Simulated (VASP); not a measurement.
# LuSi2Ru2 (P1) in VASP: single point with PBE

Aim: the single point of LuSi2Ru2 with PBE.

Everything below comes from runs of VASP 6.6.1. Logs are shortened: lines on timing, memory, paths and dates and some standing lists are left out, and cuts for length are marked.

### Step 1. The cell of the first run

The typed cell holds 5 atoms: a = 4.041 Å, b = 4.017 Å, c = 5.710 Å, α = 68.07°, β = 69.89°, γ = 89.80°.

### Step 2. Single point, PBE

Contents of INCAR:

```
SYSTEM = LuSi2Ru2
PREC = Accurate ; ENCUT = 600
EDIFF = 1E-6 ; ISMEAR = -1
SIGMA = 0.1 ; LREAL = .FALSE.
LASPH = .TRUE. ; NELM = 120
ALGO = Normal ; ISIF = 2
LWAVE = .FALSE. ; LCHARG = .TRUE.
GGA = PE ; LELF = .TRUE.
LVHAR = .TRUE. ; NBANDS = 38
GGA_COMPAT = .FALSE.
```

Contents of KPOINTS:

```
Automatic mesh
0
Gamma
  5 5 4
  0.5 0.5 0
```

Contents of POSCAR:

```
LuSi2Ru2
1.0
    0.0070980000      4.0410550000      0.0262840000
    4.0163700000      0.0070980000     -0.0476490000
    2.0702100000      1.9918210000     -4.9342620000
Si Lu Ru
2 1 2
Direct
    0.3803130000      0.3788720000      0.2484670000
    0.6432610000      0.6019870000      0.7586060000
    0.0000130000      0.0192440000      0.9836660000
    0.7467210000      0.2335150000      0.4981930000
    0.2402910000      0.7354490000      0.5109490000
```

Potentials or basis: VASP PAW PBE potentials, release 64 (Si, Lu, Ru_pv).

Started as:

```sh
cat potpaw_PBE.64/Si/POTCAR potpaw_PBE.64/Lu/POTCAR potpaw_PBE.64/Ru_pv/POTCAR > POTCAR
mpirun -np 1 vasp_std > vasp.out
```

OUTCAR:

```text
SYSTEM = LuSi2Ru2
   PREC = Accurate
   ENCUT = 600
   EDIFF = 1E-6
   ISMEAR = -1
   LREAL = .FALSE.
   LASPH = .TRUE.
   NELM = 120
   ISIF = 2
   GGA = PE

 ion  position               nearest neighbor table
   1  0.380  0.379  0.248-   4 2.32   5 2.37   5 2.40   4 2.41   2 2.42   3 3.11   3 3.12   3 3.15
                             3 3.16
   2  0.643  0.602  0.759-   5 2.28   4 2.36   4 2.41   1 2.42   5 2.44   3 2.87   3 3.06   3 3.07
                             3 3.24
   3  0.000  0.019  0.984-   2 2.87   5 2.99   2 3.06   2 3.07   4 3.10   1 3.11   1 3.12   1 3.15
                             1 3.16   4 3.16   5 3.16   4 3.20   2 3.24   4 3.27   5 3.28   5 3.30
   4  0.747  0.234  0.498-   1 2.32   2 2.36   2 2.41   1 2.41   5 2.82   5 2.83   5 2.87   5 2.88
                             3 3.10   3 3.16   3 3.20   3 3.27
   5  0.240  0.735  0.511-   2 2.28   1 2.37   1 2.40   2 2.44   4 2.82   4 2.83   4 2.87   4 2.88
                             3 2.99   3 3.16   3 3.28   3 3.30

  LATTYP: Found a triclinic cell.
 ALAT       =     4.0166589083
 B/A-ratio  =     1.4209731901
 C/A-ratio  =     1.4315446968
 COS(alpha) =     0.0033893660
 COS(beta)  =     0.3683788956
 COS(gamma) =     0.7061831048

  Lattice vectors:

 A1 = (  -4.0163700000,  -0.0070980000,   0.0476490000)
 A2 = (  -4.0234680000,  -4.0481530000,   0.0213650000)
 A3 = (  -2.0631120000,   2.0492340000,   4.9605460000)

Analysis of symmetry for initial positions (statically):
=====================================================================
 Subroutine PRICEL returns:
 Original cell was already a primitive cell.

 Routine SETGRP: Setting up the symmetry group for a
 triclinic supercell.

 Subroutine GETGRP returns: Found  1 space group operations
 (whereof  1 operations were pure point group operations)
 out of a pool of  2 trial point group operations.

The static configuration has the point symmetry C_1 .

Analysis of symmetry for dynamics (positions and initial velocities):
=====================================================================
 Subroutine PRICEL returns:
 Original cell was already a primitive cell.

 Routine SETGRP: Setting up the symmetry group for a
 triclinic supercell.

 Subroutine GETGRP returns: Found  1 space group operations
 (whereof  1 operations were pure point group operations)
 out of a pool of  2 trial point group operations.

The dynamic configuration has the point symmetry C_1 .

 Subroutine INISYM returns: Found  1 space group operations
 (whereof  1 operations are pure point group operations),
 and found     1 'primitive' translations

----------------------------------------------------------------------------------------

                                     Primitive cell

  volume of cell :      79.8966

  direct lattice vectors                    reciprocal lattice vectors
     0.007098000  4.041055000  0.026284000     0.000749530  0.246808754  0.099944134
     4.016370000  0.007098000 -0.047649000     0.250223151 -0.001119407  0.104531298
     2.070210000  1.991821000 -4.934262000    -0.002412353  0.001325519 -0.203141601

  length of vectors
     4.041146711  4.016658908  5.709646384     0.266277961  0.271181988  0.203160248

  position of ions in fractional coordinates (direct lattice)
     0.380313000  0.378872000  0.248467000
     0.643261000  0.601987000  0.758606000
     0.000013000  0.019244000  0.983666000
     0.746721000  0.233515000  0.498193000
     0.240291000  0.735449000  0.510949000

  ion indices of the primitive-cell ions
   primitive index   ion index
                 1           1
                 2           2
                 3           3
                 4           4
                 5           5

----------------------------------------------------------------------------------------

 KPOINTS: Automatic mesh

Automatic generation of k-mesh.
 Grid dimensions read from file:
 generate k-points for:    5    5    4

 Generating k-lattice:

  Cartesian coordinates                     Fractional coordinates (reciprocal lattice)
     0.000149906  0.049361751  0.019988827     0.200000000 -0.000000000 -0.000000000
     0.050044630 -0.000223881  0.020906260     0.000000000  0.200000000 -0.000000000
    -0.000603088  0.000331380 -0.050785400     0.000000000 -0.000000000  0.250000000

  Length of vectors
     0.053255592  0.054236398  0.050790062

  Shift w.r.t. Gamma in fractional coordinates (k-lattice)
     0.500000000  0.500000000  0.000000000

 Subroutine IBZKPT returns following result:
 ===========================================

 Found     51 irreducible k-points:

 Following reciprocal coordinates:
            Coordinates               Weight
  0.100000  0.100000 -0.000000      2.000000
  0.300000  0.100000 -0.000000      2.000000
  0.500000  0.100000  0.000000      2.000000
 -0.300000  0.100000  0.000000      2.000000
 -0.100000  0.100000 -0.000000      2.000000
  0.100000  0.300000 -0.000000      2.000000
[... 16 lines left out ...]
 -0.100000  0.300000  0.250000      2.000000
  0.100000  0.500000  0.250000      2.000000
 [... further k-points ...]
   k-points           NKPTS =     51   k-points in BZ     NKDIM =     51   number of bands    NBANDS=     38
   number of dos      NEDOS =    301   number of ions     NIONS =      5
   total plane-waves  NPLWV =  49152
   dimension x,y,z NGX =    32 NGY =   32 NGZ =   48
   dimension x,y,z NGXF=    64 NGYF=   64 NGZF=   96
   ions per type =               2   1   2
   NGX,Y,Z   is equivalent  to a cutoff of  13.16, 13.24, 13.98 a.u.
   NGXF,Y,Z  is equivalent  to a cutoff of  26.33, 26.49, 27.95 a.u.
 SYSTEM =  LuSi2Ru2
   PREC   = accura    normal or accurate (medium, high low for compatibility)
   ISTART =      0    job   : 0-new  1-cont  2-samecut
   ICHARG =      2    charge: 1-file 2-atom 10-const
   ISPIN  =      1    spin polarized calculation?
   LNONCOLLINEAR =      F non collinear calculations
   LSORBIT =      F    spin-orbit coupling
   LASPH  =      T    aspherical Exc in radial PAW
   ENCUT  =  600.0 eV  44.10 Ry    6.64 a.u.   8.07  8.02 11.40*2*pi/ulx,y,z
   NELM   =    120;   NELMIN=  2; NELMDL= -5     # of ELM steps
   EDIFF  = 0.1E-05   stopping-criterion for ELM
   LREAL  =      F    real-space projection
   EDIFFG = 0.1E-04   stopping-criterion for IOM
   NSW    =      0    number of steps for IOM
   IBRION =     -1    ionic relax: 0-MD 1-quasi-New 2-CG
   NFREE  =      0    steps in history (QN), initial steepest desc. (CG)
   ISIF   =      2    stress and relaxation
   ISYM   =      2    0-nonsym 1-usesym 2-fastsym
   POTIM  = 0.5000    time-step for ionic-motion
   TEBEG  =    0.0;   TEEND  =   0.0 temperature during run
   PSTRESS=    0.0 pullay stress
   NELECT =      61.0000    total number of electrons
   NUPDOWN=      -1.0000    fix difference up-down
   EMIN   =  10.00;   EMAX   =-10.00  energy-range for DOS
   EFERMI =   0.00;   METHOD = LEGACY
   ISMEAR =    -1;   SIGMA  =   0.10  broadening in eV -4-tet -1-fermi 0-gaus
   EFERMI_NEDOS =   21; number of points for ismear=-14 and -15
   IALGO  =     38    algorithm
   IMIX   =      4    mixing-type and parameters
     AMIX     =   0.40;   BMIX     =  1.00
     AMIX_MAG =   1.60;   BMIX_MAG =  1.00
  volume/ion in A,a.u.               =      15.98       107.83
  Fermi-wavevector in a.u.,A,eV,Ry     =   1.496266  2.827532 30.460869  2.238811
  Thomas-Fermi vector in A             =   2.608304
   LORBIT       =      0    0 simple, 1 ext, 2 COOP (PROOUT), +10 PAW based schemes
   GGA     = PE    functional components
   LHFCALC =     F    Hartree Fock is set to
   AEXX    =    0.0000 exact exchange contribution
   IVDW    =     0    specifies the selected vdW correction
   LEPSILON=     F    determine dielectric tensor
   LRPA    =     F    only Hartree local field effects (RPA)
 non-spin polarized calculation
  energy-cutoff  :      600.00
  volume of cell :       79.90
 maximum number of plane-waves:      2694
   NGX = 17   NGY = 17   NGZ = 23

 number of electron      61.0000005 magnetization

 Free energy of the ion-electron system (eV)
  ---------------------------------------------------
  ext. energy  EPLUGINS =         0.00000000
  ---------------------------------------------------
  free energy    TOTEN  =       -37.85892608 eV

  energy without entropy =      -37.76650564  energy(sigma->0) =      -37.81271586

 E-fermi :   8.4155     XC(G=0): -12.2346

 val. band max:        8.4095079661   @ k =  -0.1000  -0.1000   0.2500
 cond. band min:       8.4198727148   @ k =   0.1000   0.1000   0.2500
 fundamental gap:      0.0103647487
 Fermi energy:         8.4155082309

 k-point     1 :       0.1000    0.1000   -0.0000
  band No.  band energies     occupation
      1     -47.5898      2.00000
      2     -33.9598      2.00000
      3     -33.9156      2.00000
      4     -33.7574      2.00000
      5     -33.7180      2.00000
      6     -33.6768      2.00000
[... 30 lines left out ...]
     37      12.8866      0.00000
     38      13.9673      0.00000

 k-point     2 :       0.3000    0.1000   -0.0000
  band No.  band energies     occupation
      1     -47.5892      2.00000
      2     -33.9385      2.00000
      3     -33.8451      2.00000
      4     -33.7773      2.00000
      5     -33.7447      2.00000
      6     -33.7092      2.00000
[... 30 lines left out ...]
     37      13.4732      0.00000
     38      14.0461      0.00000

 k-point     3 :       0.5000    0.1000    0.0000
  band No.  band energies     occupation
      1     -47.5889      2.00000
      2     -33.8714      2.00000
      3     -33.8699      2.00000
      4     -33.7626      2.00000
      5     -33.7557      2.00000
      6     -33.7106      2.00000
[... 30 lines left out ...]
     37      12.9054      0.00000
     38      13.7956      0.00000

 k-point     4 :      -0.3000    0.1000    0.0000
  band No.  band energies     occupation
      1     -47.5892      2.00000
      2     -33.9362      2.00000
      3     -33.8485      2.00000
      4     -33.7773      2.00000
      5     -33.7359      2.00000
      6     -33.7018      2.00000
[... 30 lines left out ...]
     37      13.5048      0.00000
     38      13.9041      0.00000
[... 703 lines left out ...]
      4     -33.7630      2.00000
      5     -33.7129      2.00000
      6     -33.7053      2.00000
[... 30 lines left out ...]
     37      13.0339      0.00000
     38      14.1159      0.00000

 k-point    23 :      -0.1000    0.3000    0.2500
  band No.  band energies     occupation
      1     -47.5891      2.00000
      2     -33.9350      2.00000
      3     -33.8492      2.00000
      4     -33.7760      2.00000
      5     -33.7361      2.00000
      6     -33.7038      2.00000
[... 30 lines left out ...]
     37      13.5735      0.00000
     38      13.8575      0.00000

 k-point    24 :       0.1000    0.5000    0.2500
  band No.  band energies     occupation
      1     -47.5888      2.00000
      2     -33.8734      2.00000
      3     -33.8640      2.00000
      4     -33.7639      2.00000
      5     -33.7582      2.00000
      6     -33.7126      2.00000
[... 30 lines left out ...]
     37      13.3140      0.00000
     38      14.1338      0.00000

 [... further k-points ...]

------------------------ aborting loop because EDIFF is reached ----------------------------------------

  FORCE on cell =-STRESS in cart. coord.  units (eV):
  Direction    XX          YY          ZZ          XY          YZ          ZX
  --------------------------------------------------------------------------------------
  -------------------------------------------------------------------------------------
  Total        2.8869338      3.8492625     -0.1553980     -0.4487251     -0.0995825      1.0908207
  in kB       57.8920792     77.1897897     -3.1162177     -8.9983451     -1.9969409     21.8743768
  external PRESSURE =      43.9885504 kB  Pullay stress =       0.0000000 kB

 VOLUME and BASIS-vectors are now :
 -----------------------------------------------------------------------------
  energy-cutoff  :      600.00
  volume of cell :       79.90
      direct lattice vectors                 reciprocal lattice vectors
     0.007098000  4.041055000  0.026284000     0.000749530  0.246808754  0.099944134
     4.016370000  0.007098000 -0.047649000     0.250223151 -0.001119407  0.104531298
     2.070210000  1.991821000 -4.934262000    -0.002412353  0.001325519 -0.203141601

 POSITION                                       TOTAL-FORCE (eV/Angst)
 -----------------------------------------------------------------------------------
      2.03877      2.03446     -1.23406        -0.225184     -0.604489     -0.250515
      3.99284      4.11473     -3.75494         0.185545     -1.468060      0.317479
      2.11369      1.95948     -4.85458        -0.530850      0.463105     -0.574947
      1.97455      4.01151     -2.44971         0.523162      0.561569     -0.130792
      4.01331      1.99397     -2.54988         0.047327      1.047875      0.638776
 -----------------------------------------------------------------------------------
    total drift:                               -0.000331     -0.000306     -0.000473

  FREE ENERGIE OF THE ION-ELECTRON SYSTEM (eV)
  ---------------------------------------------------
  free  energy   TOTEN  =       -37.8589260767 eV

  energy  without entropy=      -37.7665056373  energy(sigma->0) =      -37.81271586
```

Wall time 3.1 min (1 thread of Intel Xeon (Emerald Rapids), shared host); peak memory 0.35 GiB.

Results:

```
Free energy            : -37.8589 eV
Pressure               : 4.4 GPa
Largest force          : 1.513 eV/Å
Band gap on the k mesh : zero (an odd number of electrons rules out a gap without spin polarisation)
```

Forces in eV/Å, atoms in the order of the input:
```
Si  -0.225 -0.604 -0.251
Si   0.186 -1.468  0.317
Lu  -0.531  0.463 -0.575
Ru   0.523  0.562 -0.131
Ru   0.047  1.048  0.639
```

Stress tensor (GPa, compression positive):
```
 5.79 -0.90  2.19
-0.90  7.72 -0.20
 2.19 -0.20 -0.31
```

Levels at points of the mesh, in eV from the Fermi level:
```csv
k point,band 28,band 29,band 30,band 31,band 32,band 33,band 34,band 35
"(0.50, 0.50, 0.00)",-2.03,-1.07,-0.68,-0.50,-0.41,2.02,2.44,3.61
"(0.50, 0.50, 0.50)",-2.01,-1.04,-0.70,-0.47,-0.43,1.99,2.48,3.62
```

Caveat: the stress differs along the axes, from -0 to 8 GPa; spin-orbit coupling is left out, which moves the levels of the heavy elements; forces of over 1 eV/Å act on the atoms, so gaps and moduli don't describe the material at rest.
